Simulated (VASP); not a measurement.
```
Pt
1.0
    0.00000     2.01609     2.00357
    1.95654     0.00000     2.00357
    1.95654     2.01609     0.00000
Pt
1
Cartesian
  0.00000   0.00000   0.00000
```

The numbers are results of PBE GGA, VASP's PBE PAW potentials (set 64) (plane waves; VASP), not measurements. Numerical set-up: 400 eV cut-off, 14×14×14 Γ-centred mesh, first-order Methfessel-Paxton smearing of 0.10 eV, potentials Pt.

Unless said otherwise, spin-orbit coupling is left out, though it shifts the bands of the heavy elements here.

**Question.** What does the run give for the energy per atom (σ→0), pressure, band gap (on the k-mesh) with the smallest direct gap where there is one?

**Answer.** 
```
Item                                                        Result
------------------------  ----------------------------------------
band gap (on the k-mesh)  none (metal, semimetal or under 0.01 eV)
energy per atom (σ→0)                               -6.100 eV/atom
pressure                                                 -3.13 GPa
```

The absolute energy has meaning only against runs of the same code, potentials and settings.

The compound is Pt in the fcc structure. The cell was not relaxed at this level, and the lattice is strained from cubic to orthorhombic (Fmmm).
